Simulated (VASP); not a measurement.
The cell holds one Ir (fcc) (211) slab, with vacuum along c, ions free to move until forces fall under 0.03 eV/Å, no reconstruction beyond this cell, dipole correction on.

Given:

```xyz
12
Lattice="6.7062 0.0000 0.0000 0.0000 2.7378 0.0000 0.0000 0.0000 24.6083" Properties=species:S:1:pos:R:3 pbc="T T T"
Ir     4.5509     0.6844     8.1232
Ir     0.0052     2.0533     8.8246
Ir     2.2240     0.6844     9.4420
Ir     4.4512     2.0533    10.3755
Ir     0.0229     0.6844    11.1511
Ir     2.2470     2.0533    11.8918
Ir     4.4592     0.6844    12.7166
Ir     6.6833     2.0533    13.4572
Ir     2.2550     0.6844    14.2328
Ir     4.4822     2.0533    15.1664
Ir     6.7010     0.6844    15.7837
Ir     2.1553     2.0533    16.4851
```

Method: PBE GGA, VASP's PBE PAW potentials (set 64) (plane waves; VASP). Run with 400 eV cut-off, 4×10×1 Γ-centred mesh, first-order Methfessel-Paxton smearing of 0.10 eV, potentials Ir.

Slab and bulk use different k-meshes, so the surface energy is good to a few per cent at best. Unless said otherwise, spin-orbit coupling is left out, though it shifts the bands of the heavy elements here.

Predict its surface energy, work function, band gap (on the k-mesh).

```json
{
 "surface_energy": "2.68 J/m^2",
 "work_function": "5.29 eV",
 "band gap (on the k-mesh)": "none (metal, semimetal or under 0.01 eV)"
}
```

The cell is a thin slab with vacuum, built from Ir (fcc): (211) face.
